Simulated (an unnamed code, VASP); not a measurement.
# Cross-check of Zr3C2Cl2 between VASP and the unnamed code, part 2 of 2

One calculation is typed for both programs; each brings its own data sets. How far apart do they land? Of the first pair: The structure shown is the start of the unnamed-code relaxation below; VASP solves that cell, so the two are compared at the walk's first step.

VASP 6.6.1 and the unnamed code.

So far: Set-up; the unnamed code: relaxation, PBE; VASP: single point, PBE, start cell, pair 1.

## (3) VASP: single point, PBE, start cell, pair 1 (continued)

Level of this step: PBE; plane waves and PAW (Cl, Zr_sv, C) (VASP).

Numbers of over 12 decimals in the logs are rounded to 6 here.

Parts of OUTCAR (step 3):

```text
ion  position               nearest neighbor table
   1  0.667  0.333  0.677-   3 2.55   3 2.55   3 2.55
   2  0.667  0.333  0.323-   5 2.55   5 2.55   5 2.55
   3  0.333  0.667  0.603-   6 2.25   6 2.25   6 2.25   1 2.55   1 2.55   1 2.55   4 3.06   4 3.06
                             4 3.06
   4  0.667  0.333  0.500-   6 2.25   7 2.25   7 2.25   6 2.25   7 2.25   6 2.25   5 3.06   3 3.06
                             3 3.06   5 3.06   3 3.06   5 3.06
   5  0.000  0.000  0.397-   7 2.25   7 2.25   7 2.25   2 2.55   2 2.55   2 2.55   4 3.06   4 3.06
                             4 3.06
   6  0.000  0.000  0.552-   4 2.25   4 2.25   3 2.25   3 2.25   4 2.25   3 2.25
   7  0.333  0.667  0.448-   4 2.25   4 2.25   5 2.25   5 2.25   4 2.25   5 2.25

  LATTYP: Found a hexagonal cell.
 ALAT       =     3.3000000000
 C/A-ratio  =     7.0303030303

 Subroutine GETGRP returns: Found 12 space group operations
 (whereof  6 operations were pure point group operations)

The static configuration has the point symmetry C_3v.
 The point group associated with its full space group is D_3d.

 Found     19 irreducible k-points:

   k-points           NKPTS =     19   k-points in BZ     NKDIM =     19   number of bands    NBANDS=     36

   dimension x,y,z NGX =    28 NGY =   28 NGZ =  180
   dimension x,y,z NGXF=    56 NGYF=   56 NGZF=  360

   ENCUT  =  520.0 eV  38.22 Ry    6.18 a.u.   6.14  6.14 43.14*2*pi/ulx,y,z

   NELECT =      58.0000    total number of electrons

 k-points in reciprocal lattice and weights: Automatic mesh
   0.00000000  0.00000000  0.00000000       0.007
   0.08333333  0.00000000  0.00000000       0.042
   0.16666667  0.00000000  0.00000000       0.042
   0.25000000  0.00000000  0.00000000       0.042
   0.33333333  0.00000000  0.00000000       0.042
   0.41666667  0.00000000  0.00000000       0.042
   0.50000000  0.00000000  0.00000000       0.021
   0.08333333  0.08333333  0.00000000       0.042
   0.16666667  0.08333333  0.00000000       0.083
[...]
0.33333333  0.25000000  0.00000000       0.083
   0.33333333  0.33333333  0.00000000       0.014

 average (electrostatic) potential at core
       1 -95.0841       2 -95.0841       3 -81.2153       4 -79.9351       5 -81.2153
       6 -51.5526       7 -51.5527

 E-fermi :   2.7060

 k-point     1 :       0.0000    0.0000    0.0000
  band No.  band energies     occupation
    ...
     26       0.2761      2.00000
     27       0.7643      2.00000
     28       0.7643      2.00000
     29       2.6423      1.56307
     30       2.6423      1.56306
     31       3.3948      0.00000
     32       3.8784      0.00000
     33       3.8784      0.00000
     34       4.2742      0.00000
     35       5.1427      0.00000
    ...

 k-point     2 :       0.0833    0.0000    0.0000
  band No.  band energies     occupation
    ...
     25      -0.9187      2.00000
     26       0.3024      2.00000
     27       0.4024      2.00000
     28       0.6315      2.00000
     29       2.4118      1.99444
     30       2.8417      0.12431
     31       3.4189      0.00000
     32       3.8010      0.00000
     33       4.0134      0.00000
     34       4.2829      0.00000
    ...

 k-point     3 :       0.1667    0.0000    0.0000
  band No.  band energies     occupation
    ...
     25      -0.9134      2.00000
     26      -0.2246      2.00000
     27       0.2977      2.00000
     28       0.4193      2.00000
     29       1.7855      2.00000
     30       3.3415      0.00001
     31       3.4146      0.00000
     32       3.8350      0.00000
     33       4.2455      0.00000
     34       4.3531      0.00000
    ...

  Total       13.7194423     13.7194440     15.6013072      0.0000000      0.0000000      0.0000000
  in kB      100.4616992    100.4617110    114.2418033      0.0000000      0.0000000      0.0000000
  external PRESSURE =     105.0550712 kB  Pullay stress =       0.0000000 kB

  energy-cutoff  :      520.00
  volume of cell :      218.80
      direct lattice vectors                 reciprocal lattice vectors
     3.300000000  0.000000000  0.000000000     0.303030303  0.174954617  0.000000000
    -1.650000000  2.857884000  0.000000000     0.000000000  0.349909234  0.000000000
     0.000000000  0.000000000 23.200000000     0.000000000  0.000000000  0.043103448

 POSITION                                       TOTAL-FORCE (eV/Angst)
 -----------------------------------------------------------------------------------
      1.65000      0.95263     15.70000        -0.000000      0.000000      1.496742
      1.65000      0.95263      7.50000        -0.000000     -0.000000     -1.496742
      0.00000      1.90526     14.00000        -0.000000     -0.000000     -0.394463
      1.65000      0.95263     11.60000         0.000000      0.000000      0.000000
      0.00000      0.00000      9.20000         0.000000      0.000000      0.394463
      0.00000      0.00000     12.80000         0.000000      0.000000      2.201823
      0.00000      1.90526     10.40000         0.000000      0.000000     -2.201823
 -----------------------------------------------------------------------------------
    total drift:                               -0.000001      0.000001      0.000007

  FREE ENERGIE OF THE ION-ELECTRON SYSTEM (eV)
  ---------------------------------------------------
  free  energy   TOTEN  =       -55.9257968685 eV

  energy  without entropy=      -55.9107210389  energy(sigma->0) =      -55.91825895

 total charge
# of ion       s       p       d       tot
------------------------------------------
    1        1.604   3.586   0.000   5.190
    2        1.604   3.586   0.000   5.190
    3        2.181   6.033   1.771   9.985
    4        2.200   6.081   1.856  10.137
    5        2.181   6.033   1.771   9.985
    6        0.898   1.549   0.000   2.447
    7        0.898   1.549   0.000   2.447
--------------------------------------------------
tot         11.564  28.418   5.398  45.380

[... 3 further parts left out ...]
```

## (4) Side by side

Known differences besides the potentials themselves: the cutoff is 420 eV in the unnamed code and 520 eV in VASP. Total energies have different zeros and are not compared.

Forces (eV/Å; atoms numbered as in POSCAR):

| atom | unnamed code x, y, z | VASP x, y, z |
| --- | --- | --- |
| Cl1 | 0.000, 0.000, 1.485 | 0.000, 0.000, 1.497 |
| Cl2 | 0.000, 0.000, -1.485 | 0.000, 0.000, -1.497 |
| Zr3 | 0.000, 0.000, -0.401 | 0.000, 0.000, -0.394 |
| Zr4 | 0.000, 0.000, 0.000 | 0.000, 0.000, 0.000 |
| Zr5 | 0.000, 0.000, 0.401 | 0.000, 0.000, 0.394 |
| C6 | 0.000, 0.000, 2.200 | 0.000, 0.000, 2.202 |
| C7 | 0.000, 0.000, -2.200 | 0.000, 0.000, -2.202 |

The forces differ by 4.2 meV/Å r.m.s., which is 0.5 % of the r.m.s. force of 0.831 eV/Å (both taken over all components). Where the cell holds vacuum, a pressure given here is an average over it and none of the material.

## (5) the unnamed code: relaxation, PBE

This run makes the geometry at which the two programs are then compared.

The structure compared here is the end of the unnamed-code relaxation.

This is the run of step 2 again, met here at its other cell.

## (6) VASP: single point, PBE, cell relaxed in part, pair 2

The same cell, functional, mesh and smearing now go to VASP, with its own data sets.

File INCAR:

```
SYSTEM = Zr3C2Cl2
PREC = Accurate
ENCUT = 600
EDIFF = 1E-06
NELM = 120
ISMEAR = -1
SIGMA = 0.05
LREAL = .FALSE.
ALGO = Normal
GGA = PE
NBANDS = 36
LASPH = .TRUE.
LORBIT = 11
LWAVE = .FALSE.
LCHARG = .FALSE.
ISIF = 2
GGA_COMPAT = .FALSE.
KPAR = 2
```

File POSCAR:

```
Zr3C2Cl2
1.0
    3.4169225880      0.0000000000      0.0000000000
   -1.7084612940      2.9591417640      0.0000000000
    0.0000000000      0.0000000000     23.2000000000
Cl Zr C
2 3 2
Direct
    0.6666666667      0.3333333333      0.6865534310
    0.6666666667      0.3333333333      0.3134465690
    0.3333333334      0.6666666666      0.6083812606
    0.6666666667      0.3333333333      0.5000000000
    0.0000000000      1.0000000000      0.3916187394
    0.0000000000      1.0000000000      0.5603166715
    0.3333333334      0.6666666666      0.4396833285
```

File KPOINTS:

```
Automatic mesh
0
Gamma
12 12 1
0 0 0
```

The projector-augmented-wave data sets are Cl, Zr_sv and C (PBE family, release 64).

Command:

```
mpirun -np 2 vasp_std
```

The log of the run:

```text
[... set-up lines as in an earlier step ...]
 entering main loop
       N       E                     dE             d eps       ncg     rms          rms(c)
DAV:   1     0.646562287403E+03    0.64656E+03   -0.30844E+04  1456   0.160E+03
DAV:   2    -0.263485088863E+01   -0.64920E+03   -0.63860E+03  1724   0.424E+02
DAV:   3    -0.618879099484E+02   -0.59253E+02   -0.58552E+02  1988   0.110E+02
DAV:   4    -0.671386828682E+02   -0.52508E+01   -0.52430E+01  2444   0.291E+01
[...]
DAV:  19    -0.570602473273E+02   -0.30248E-05   -0.16156E-07  1104   0.170E-03    0.479E-04
DAV:  20    -0.570602498703E+02   -0.25430E-05   -0.11580E-07  1108   0.110E-03    0.321E-04
DAV:  21    -0.570602507859E+02   -0.91562E-06   -0.61611E-08  1048   0.760E-04
   1 F= -.57060251E+02 E0= -.57051380E+02  d E =-.177413E-01
```

From OUTCAR (step 6):

```text
  Total        0.1070671      0.1070671      0.0521768     -0.0000000      0.0000000     -0.0000000
  in kB        0.7312700      0.7312700      0.3563684     -0.0000000      0.0000000     -0.0000000
  external PRESSURE =       0.6063028 kB  Pullay stress =       0.0000000 kB

 POSITION                                       TOTAL-FORCE (eV/Angst)
 -----------------------------------------------------------------------------------
      1.70846      0.98638     15.92804         0.000000      0.000000      0.007141
      1.70846      0.98638      7.27196        -0.000000      0.000000     -0.007141
      0.00000      1.97276     14.11445        -0.000000     -0.000000      0.009685
      1.70846      0.98638     11.60000        -0.000000      0.000000      0.000000
      0.00000      0.00000      9.08555         0.000000      0.000000     -0.009685
      0.00000      0.00000     12.99935        -0.000000     -0.000000     -0.000464
      0.00000      1.97276     10.20065         0.000000      0.000000      0.000464
 -----------------------------------------------------------------------------------
    total drift:                               -0.000001      0.000001     -0.000005

  FREE ENERGIE OF THE ION-ELECTRON SYSTEM (eV)
  ---------------------------------------------------
  free  energy   TOTEN  =       -57.0602507859 eV

  energy  without entropy=      -57.0425095169  energy(sigma->0) =      -57.05138015

[... 1 part as in an earlier step ...]

[... 2 further parts left out ...]
[key lines of the parts left out:]
E-fermi :   2.0610
```

## (7) Side by side

What differs besides the data sets and the points named for the pairs above, as far as they apply: the cutoff is 420 eV in the unnamed code and 600 eV in VASP; the unnamed code's pressure holds a Pulay correction, VASP's none. Total energies have different zeros and are not compared.

Both answers:

| quantity | unnamed code | VASP | difference |
| --- | --- | --- | --- |
| pressure (GPa) | 0.03 | 0.06 | -0.03 |

The largest component of a force difference here is 11 meV/Å. Where the cell holds vacuum, a pressure given here is an average over it and none of the material.

## (8) What came out

```json
{
  "r.m.s. force difference (single point, PBE, start cell, pair 1)": "0.51 % of the r.m.s. force",
  "difference in pressure (single point, PBE, cell relaxed in part, pair 2)": "-0.030 GPa"
}
```

In words: The r.m.s. force difference is 0.51 % of the r.m.s. force (single point, PBE, start cell, pair 1), within the 3 % picked in this series as the mark of a large difference. Such differences can come from data sets, numerical settings and the points named under the comparisons, not from the functional's error against experiment.

[Lines on the potential files, build, host, timing and source positions are cut from VASP's logs without a mark.]

[Logs are printed without paths, hosts, clocks, repeated set-up lines and the standing remarks that a program may print on its own settings, such as how far it seeks lower states.]

[Hosts, paths, dates, database ids (printed as entryN), source tags and the programs' standing remarks are cut or masked in the printed files.]

[VASP runs that did not converge can be left out without a line of their own.]
